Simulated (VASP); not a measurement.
Input of a VASP 6.6.1 run:

The input INCAR:

```
ALGO = Normal ; EDIFF = 1E-6
EDIFFG = -0.03 ; ENCUT = 600
GGA = PS ; IBRION = 2
ISIF = 3 ; ISMEAR = -1
LASPH = True ; LCHARG = False
LREAL = False ; LWAVE = False
NELM = 80 ; NSW = 60
PREC = Accurate ; SIGMA = 0.05
```

File KPOINTS:

```
k-points
0
Gamma
  6 6 6
```

POSCAR

```
LiTeO3
1.0
    3.7200000000      0.0000000000      0.0000000000
    0.0000000000      3.7200000000      0.0000000000
    0.0000000000      0.0000000000      3.7200000000
Li Te O
1 1 3
Direct
    0.0000000000      0.0000000000      0.0000000000
    0.5000000000      0.5000000000      0.5000000000
    0.5000000000      0.5000000000      0.0000000000
    0.0000000000      0.5000000000      0.5000000000
    0.5000000000      0.0000000000      0.5000000000
```

Potentials or basis: VASP PAW PBE potentials, release 64 (Li_sv, Te, O).

Launch:

```sh
$ cat potpaw_PBE.64/Li_sv/POTCAR potpaw_PBE.64/Te/POTCAR potpaw_PBE.64/O/POTCAR > POTCAR
$ mpirun -np 1 vasp_std > vasp.out
```

Problem. What does it give for the relaxed volume?

Solution. 12.91 Å³/atom.

Problem. What does it give for the space group after relaxing (to 0.05 Å)?

Solution. Pm-3m (No. 221).

Problem. What does it give for the relaxed cell?

Solution. a = 4.011 Å, b = 4.011 Å, c = 4.011 Å, α = 90.00°, β = 90.00°, γ = 90.00°.

Step by step:
| step | energy change (eV) | largest force (eV/Å) | pressure (GPa) | volume (Å³) |
| --- | --- | --- | --- | --- |
| 1 | 0.0000 | 0.0000 | 59.04 | 51.48 |
| 2 | -0.1193 | 0.0000 | -21.50 | 85.24 |
| 3 | -1.9569 | 0.0000 | -1.48 | 65.29 |
| 4 | -1.9597 | 0.0000 | -0.48 | 64.83 |
| 5 | -1.9599 | 0.0000 | 0.21 | 64.55 |

Caveat: the cutoff is under 1.25 times the usual one of these potentials, so pressure, stress and relaxed cells hold a basis-set (Pulay) error; the volume moved by over 15 % at a fixed basis, so the end points are rough; the PAW data sets were made with another functional, which shifts forces and pressure a little; an odd number of electrons without spin polarisation forces a metal; a magnetic or distorted state may lie lower.

Time and hardware: the PBEsol cell relaxation behind this (5 atoms in its input) took 1.8 min (wall time) on one MPI rank of Intel Xeon Platinum 8259CL (Skylake/Cascade Lake). The host was shared with other jobs, which can slow a run.
